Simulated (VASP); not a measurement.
A convergence study with VASP on CdF$_{2}$ (fluorite): one setting is varied, all else stays as given below, so the limit is that of these other settings. ε∞ is the independent-particle value.

```
CdF2
1.0
    0.00000     2.69500     2.69500
    2.69500     0.00000     2.69500
    2.69500     2.69500     0.00000
Cd F
1 2
Direct
  0.00000   0.00000   0.00000
  0.25000   0.25000   0.25000
  0.75000   0.75000   0.75000
```

These are PBE GGA, VASP's PBE PAW potentials (set 64) (plane waves; VASP 6.6.1) values and carry that method's errors. The tightest run used: 700 eV cut-off, 6×6×6 Γ-centred mesh, Gaussian smearing of 0.050 eV, potentials Cd F.

### Question
The settings run are NBANDS = 14; NBANDS = 15; NBANDS = 17; NBANDS = 21; NBANDS = 29; NBANDS = 45; NBANDS = 77; NBANDS = 141. From which on does the mean ε∞ stay within 0.3  of the tightest run?

### Answer
From NBANDS = 29 on: it is off by 0.17 there and by no more than 0.3 in any finer run, while NBANDS = 21 is off by 0.32.
```tsv
setting	mean ε∞	bands	difference judged ()
NBANDS = 14	1.72	14	1.14
NBANDS = 15	2.02	15	0.84
NBANDS = 17	2.31	17	0.54
NBANDS = 21	2.54	21	0.32
NBANDS = 29	2.68	29	0.17
NBANDS = 45	2.79	45	0.07
NBANDS = 77	2.85	77	0.01
NBANDS = 141	2.86	141	0.00
```

The compound is CdF2 in the fluorite structure. The cell was not relaxed at this level.
